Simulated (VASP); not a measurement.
All values below come from PBE GGA, VASP's PBE PAW potentials (set 64) (plane waves; VASP).

Input for VASP

**POSCAR**
```
AlN(100) slab
1.0
  5.0117898928   0.0000000000   0.0000000000
  0.0000000000   3.1302263550   0.0000000000
  0.0000000000   0.0000000000  25.9409769158
Al N
8 8
direct
  0.0253668819   0.0000000000   0.6638023540
  0.4928359615   0.5000000000   0.6427404516
  0.0010927341   0.5000000000   0.5679207096
  0.4973899250   0.0000000000   0.5357700599
  0.9973899250   0.0000000000   0.4642299401
  0.5010927341   0.5000000000   0.4320792904
  0.9928359615   0.5000000000   0.3572595484
  0.5253668819   0.0000000000   0.3361976460
  0.3764806678   0.0000000000   0.6725541107
  0.8744428808   0.5000000000   0.6395787252
  0.3805075850   0.5000000000   0.5696106145
  0.8798833639   0.0000000000   0.5347186077
  0.3798833639   0.0000000000   0.4652813923
  0.8805075850   0.5000000000   0.4303893855
  0.3744428808   0.5000000000   0.3604212748
  0.8764806678   0.0000000000   0.3274458893
```

INCAR:
```
# general
SYSTEM=AlN(100) slab
PREC  =Normal
ENCUT =450
LREAL =.FALSE.
LASPH =.TRUE.

# electronic loop
EDIFF =1E-6
NELM  =100
NELMIN=4
ALGO  =Normal

# smearing
ISMEAR=0
SIGMA =0.05

# functional
GGA   =PE

# output
LWAVE =.FALSE.
LCHARG=.FALSE.
LORBIT=11
LVHAR =.TRUE.

# other
LDIPOL=.TRUE.
IDIPOL=3
DIPOL =0.5 0.5 0.5
```

### KPOINTS
```
K-points
0
G
  4 6 1
0 0 0
```

POTCAR, in this order: Al N (PBE.64 set). Program: vasp_std. Read from the step before: WAVECAR.

The resulting files:

**OUTCAR**
```
 ion  position               nearest neighbor table
   1  0.025  0.000  0.664-   9 1.77  10 1.85  10 1.85   2 2.87   2 2.87   3 2.94   3 2.94   2 3.14
                             2 3.14
   2  0.493  0.500  0.643-   9 1.84   9 1.84  10 1.91  11 1.98   1 2.87   1 2.87   3 3.14   1 3.14
                             1 3.14   4 3.19   4 3.19   3 3.20
   3  0.001  0.500  0.568-  12 1.89  12 1.89  11 1.90  10 1.96   1 2.94   1 2.94   4 3.05   4 3.05
                             4 3.09   4 3.09   5 3.11   5 3.11   2 3.14   2 3.20
   4  0.497  0.000  0.536-  11 1.89  11 1.89  12 1.92  13 1.92   3 3.05   3 3.05   3 3.09   3 3.09
                             6 3.11   6 3.11   5 3.12   5 3.12   2 3.19   2 3.19
   5  0.997  0.000  0.464-  14 1.89  14 1.89  13 1.92  12 1.92   6 3.05   6 3.05   6 3.09   6 3.09
                             3 3.11   3 3.11   4 3.12   4 3.12   7 3.19   7 3.19
   6  0.501  0.500  0.432-  13 1.89  13 1.89  14 1.90  15 1.96   8 2.94   8 2.94   5 3.05   5 3.05
                             5 3.09   5 3.09   4 3.11   4 3.11   7 3.14   7 3.20
   7  0.993  0.500  0.357-  16 1.84  16 1.84  15 1.91  14 1.98   8 2.87   8 2.87   6 3.14   8 3.14
                             8 3.14   5 3.19   5 3.19   6 3.20
   8  0.525  0.000  0.336-  16 1.77  15 1.85  15 1.85   7 2.87   7 2.87   6 2.94   6 2.94   7 3.14
                             7 3.14
   9  0.376  0.000  0.673-   1 1.77   2 1.84   2 1.84
  10  0.874  0.500  0.640-   1 1.85   1 1.85   2 1.91   3 1.96
  11  0.381  0.500  0.570-   4 1.89   4 1.89   3 1.90   2 1.98
  12  0.880  0.000  0.535-   3 1.89   3 1.89   4 1.92   5 1.92
  13  0.380  0.000  0.465-   6 1.89   6 1.89   5 1.92   4 1.92
  14  0.881  0.500  0.430-   5 1.89   5 1.89   6 1.90   7 1.98
  15  0.374  0.500  0.360-   8 1.85   8 1.85   7 1.91   6 1.96
  16  0.876  0.000  0.327-   8 1.77   7 1.84   7 1.84
  LATTYP: Found a simple orthorhombic cell.
 ALAT       =     3.1302263550
 B/A-ratio  =     1.6010950406
 C/A-ratio  =     8.2872527331
 Subroutine PRICEL returns:
 Original cell was already a primitive cell.
 Subroutine GETGRP returns: Found  4 space group operations
The static configuration has the point symmetry C_1h.
 The point group associated with its full space group is C_2v.
The dynamic configuration has the point symmetry C_1h.
 Subroutine INISYM returns: Found  4 space group operations
 Subroutine IBZKPT returns following result:
 Found     12 irreducible k-points:

 Following reciprocal coordinates:
            Coordinates               Weight
  0.000000  0.000000  0.000000      1.000000
  0.250000  0.000000  0.000000      2.000000
  0.500000  0.000000  0.000000      1.000000
  0.000000  0.166667  0.000000      2.000000
  0.250000  0.166667  0.000000      4.000000
  0.500000  0.166667  0.000000      2.000000
  0.000000  0.333333  0.000000      2.000000
  0.250000  0.333333  0.000000      4.000000
  0.500000  0.333333  0.000000      2.000000
  0.000000  0.500000  0.000000      1.000000
  0.250000  0.500000  0.000000      2.000000
  0.500000  0.500000  0.000000      1.000000
   k-points           NKPTS =     12   k-points in BZ     NKDIM =     12   number of bands    NBANDS=     41
   number of dos      NEDOS =    301   number of ions     NIONS =     16
   total plane-waves  NPLWV =  62720
   dimension x,y,z NGX =    28 NGY =   16 NGZ =  140
   dimension x,y,z NGXF=    56 NGYF=   32 NGZF=  280
   ions per type =               8   8
   PREC   = normal    normal or accurate (medium, high low for compatibility)
   ISTART =      1    job   : 0-new  1-cont  2-samecut
   ICHARG =      0    charge: 1-file 2-atom 10-const
   ISPIN  =      1    spin polarized calculation?
   LNONCOLLINEAR =      F non collinear calculations
   LSORBIT =      F    spin-orbit coupling
   INIWAV =      1    electr: 0-lowe 1-rand  2-diag
   ENCUT  =  450.0 eV  33.07 Ry    5.75 a.u.   8.67  5.41 44.87*2*pi/ulx,y,z
   NELM   =    100;   NELMIN=  4; NELMDL=  0     # of ELM steps
   EDIFF  = 0.1E-05   stopping-criterion for ELM
   LREAL  =      F    real-space projection
   NLSPLINE    = F    spline interpolate recip. space projectors
   LMAXMIX     =    2 max onsite mixed and CHGCAR
   VOSKOWN=      0    Vosko Wilk Nusair interpolation
   EDIFFG = 0.1E-04   stopping-criterion for IOM
   NSW    =      0    number of steps for IOM
...
```

**OSZICAR**
```
       N       E                     dE             d eps       ncg     rms          rms(c)
DAV:   1    -0.114963489362E+03   -0.11496E+03   -0.35641E-05  1157   0.277E-02    0.919E-03
DAV:   2    -0.114963486661E+03    0.27006E-05   -0.13846E-05  1228   0.207E-02    0.274E-03
DAV:   3    -0.114963486876E+03   -0.21488E-06   -0.37528E-06  1067   0.927E-03    0.168E-03
DAV:   4    -0.114963486829E+03    0.47216E-07   -0.29371E-07   699   0.389E-03
   1 F= -.11496349E+03 E0= -.11496349E+03  d E =-.207443E-11
```

File OUTCAR:
```
------------------------ aborting loop because EDIFF is reached ----------------------------------------
  FORCE on cell =-STRESS in cart. coord.  units (eV):
  Direction    XX          YY          ZZ          XY          YZ          ZX
  --------------------------------------------------------------------------------------
  Total        1.5727285      4.0470835     -1.1339154      0.0000000      0.0000000      0.0000000
  in kB        6.1916931     15.9330096     -4.4641247      0.0000000      0.0000000      0.0000000
  external PRESSURE =       5.8868593 kB  Pullay stress =       0.0000000 kB
  volume of cell :      406.96
      direct lattice vectors                 reciprocal lattice vectors
     5.011789893  0.000000000  0.000000000     0.199529514  0.000000000  0.000000000
     0.000000000  3.130226355  0.000000000     0.000000000  0.319465715  0.000000000
     0.000000000  0.000000000 25.940976916     0.000000000  0.000000000  0.038549049
 POSITION                                       TOTAL-FORCE (eV/Angst)
 -----------------------------------------------------------------------------------
      0.12713      0.00000     17.21968         0.000965      0.000000      0.024059
      2.46999      1.56511     16.67332         0.001307      0.000000     -0.011404
      0.00548      1.56511     14.73242         0.013493      0.000000      0.001588
      2.49281      0.00000     13.89840        -0.012987      0.000000     -0.013801
      4.99871      0.00000     12.04258        -0.012987      0.000000      0.013801
      2.51137      1.56511     11.20856         0.013493      0.000000     -0.001588
      4.97589      1.56511      9.26766         0.001307      0.000000      0.011404
      2.63303      0.00000      8.72130         0.000965      0.000000     -0.024059
      1.88684      0.00000     17.44671         0.000428      0.000000     -0.016528
      4.38252      1.56511     16.59130        -0.002800      0.000000     -0.009777
      1.90702      1.56511     14.77626         0.009233      0.000000      0.000414
      4.40979      0.00000     13.87112        -0.009638      0.000000      0.007325
      1.90390      0.00000     12.06985        -0.009638      0.000000     -0.007325
      4.41292      1.56511     11.16472         0.009233      0.000000     -0.000414
      1.87663      1.56511      9.34968        -0.002800      0.000000      0.009777
      4.39274      0.00000      8.49427         0.000428      0.000000      0.016528
 -----------------------------------------------------------------------------------
    total drift:                               -0.000587      0.000000      0.000014
  FREE ENERGIE OF THE ION-ELECTRON SYSTEM (eV)
  ---------------------------------------------------
  free  energy   TOTEN  =      -114.9634868289 eV

  energy  without entropy=     -114.9634868289  energy(sigma->0) =     -114.96348683

 total charge

# of ion       s       p       d       tot
------------------------------------------
    1        0.400   0.439   0.000   0.839
    2        0.369   0.439   0.000   0.809
    3        0.367   0.431   0.000   0.798
    4        0.367   0.433   0.000   0.800
    5        0.367   0.433   0.000   0.800
    6        0.367   0.431   0.000   0.798
    7        0.369   0.439   0.000   0.809
    8        0.400   0.439   0.000   0.839
    9        1.241   2.565   0.000   3.807
   10        1.234   2.611   0.000   3.845
   11        1.229   2.603   0.000   3.832
   12        1.229   2.613   0.000   3.841
   13        1.229   2.613   0.000   3.841
   14        1.229   2.603   0.000   3.832
   15        1.234   2.611   0.000   3.845
   16        1.241   2.565   0.000   3.807
--------------------------------------------------
tot         12.874  24.266   0.000  37.140
```
(Selected blocks of OUTCAR.)

File OUTCAR:
```
 val. band max:       -0.6689656540   @ k =   0.0000   0.1667   0.0000

 cond. band min:       1.9717201389   @ k =   0.0000   0.0000   0.0000


 Fermi energy:        -0.4346865476

 k-point     1 :       0.0000    0.0000    0.0000
  band No.  band energies     occupation
      1     -16.0019      2.00000
      2     -15.6398      2.00000
      3     -15.0323      2.00000
      4     -14.3460      2.00000
      5     -13.8715      2.00000
      6     -13.5758      2.00000
      7     -13.0455      2.00000
      8     -12.9751      2.00000
      9      -6.7876      2.00000
     10      -6.2973      2.00000
     11      -6.0660      2.00000
     12      -5.4464      2.00000
     13      -5.0557      2.00000
     14      -4.5193      2.00000
     15      -4.5108      2.00000
     16      -3.6588      2.00000
     17      -3.1660      2.00000
     18      -3.1641      2.00000
     19      -3.0203      2.00000
     20      -2.5799      2.00000
     21      -2.2609      2.00000
     22      -2.1300      2.00000
     23      -2.0751      2.00000
     24      -1.6415      2.00000
     25      -1.5872      2.00000
     26      -1.4112      2.00000
     27      -1.3904      2.00000
     28      -1.1351      2.00000
     29      -1.0440      2.00000
     30      -0.9843      2.00000
     31      -0.8642      2.00000
     32      -0.7521      2.00000
     33       1.9717      0.00000
     34       2.3142      0.00000
     35       4.1913      0.00000
     36       4.6429      0.00000
     37       4.7507      0.00000
     38       4.9330      0.00000
     39       4.9512      0.00000
     40       5.5093      0.00000
     41       5.6588      0.00000

 k-point     2 :       0.2500    0.0000    0.0000
  band No.  band energies     occupation
      1     -15.7872      2.00000
      2     -15.4671      2.00000
      3     -14.9070      2.00000
      4     -14.2738      2.00000
      5     -14.2509      2.00000
      6     -13.8656      2.00000
      7     -13.2238      2.00000
...
```

At this cut-off the stress carries a Pulay error, which pulls relaxed volumes low.

The cell is a thin slab with vacuum, built from AlN (wurtzite): (100) face.
